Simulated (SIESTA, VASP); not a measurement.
VASP input:

### POSCAR
```
ZrGe2
1
    1.9105160000    -7.6330240000     0.0000000000
    1.9105160000     7.6330240000     0.0000000000
    0.0000000000     0.0000000000     3.7839270000
Zr Ge
2 4
Direct
  0.1063300000   0.8936700000   0.2500000000
  0.8936700000   0.1063300000   0.7500000000
  0.4424000000   0.5576000000   0.2500000000
  0.5576000000   0.4424000000   0.7500000000
  0.2501800000   0.7498200000   0.7500000000
  0.7498200000   0.2501800000   0.2500000000
```

INCAR:
```
SYSTEM  =  ZrGe2
PREC  =  Accurate; ENCUT  =  300; LREAL  =  .False.
LASPH  =  .True.
EDIFF  =  1E-6; NELM  =  100; ALGO  =  Normal
LMAXMIX  =  4
ISMEAR  =  -1; SIGMA  =  0.1
GGA  =  PS
ISIF  =  2
LWAVE  =  .False.; LCHARG  =  .False.
```

**KPOINTS**
```
Automatic mesh
0
gamma
4 4 4
```

POTCAR, in this order: Zr_sv Ge_d (PBE.64 set). Program: vasp_std.

### Question
Translate it to SIESTA.

### Answer
One input that does it (GGA PBEsol, numerical atomic orbitals DZP, PseudoDojo PBEsol standard norm-conserving potentials (rewritten from UPF to PSML)):
```
# files in the folder: Zr.psml Ge.psml (PseudoDojo PBEsol standard)
SystemName  ZrGe2
SystemLabel ZrGe2

NumberOfAtoms                6
NumberOfSpecies              2
%block ChemicalSpeciesLabel
  1 40 Zr
  2 32 Ge
%endblock ChemicalSpeciesLabel
LatticeConstant              1.0 Bohr
%block LatticeVectors
     3.610351997  -14.424324863    0.000000000
     3.610351997   14.424324863    0.000000000
     0.000000000    0.000000000    7.150585706
%endblock LatticeVectors
AtomicCoordinatesFormat      Bohr
%block AtomicCoordinatesAndAtomicSpecies
     3.610351997   11.356847937    1.787646426  1
     3.610351997  -11.356847937    5.362939279  1
     3.610351997    1.661682224    1.787646426  2
     3.610351997   -1.661682224    5.362939279  2
     3.610351997    7.206969674    5.362939279  2
     3.610351997   -7.206969674    1.787646426  2
%endblock AtomicCoordinatesAndAtomicSpecies

XC.functional                GGA
XC.authors                   PBEsol
PAO.BasisSize                DZP
PAO.EnergyShift              0.005 Ry
MeshCutoff                   350 Ry
%block kgrid.MonkhorstPack
    4   0   0  0.0
    0   4   0  0.0
    0   0   4  0.0
%endblock kgrid.MonkhorstPack
OccupationFunction           FD
ElectronicTemperature        0.1 eV

MaxSCFIterations             150
SCF.Mixer.Method             Pulay
SCF.Mixer.Weight             0.1
SCF.Mixer.History            6
SCF.DM.Tolerance             1.0E-05
Diag.ParallelOverK           true
WriteForces                  true
Charge.Mulliken              end
```
The two runs describe the same crystal, functional and task. Each code takes its own potentials, basis and convergence tests.

The structure comes from a computed database's ZrGe2 entry; how it stands against other phases isn't given here. The cell was not relaxed at this level, and its volume differs by -5.9 % from the start's.
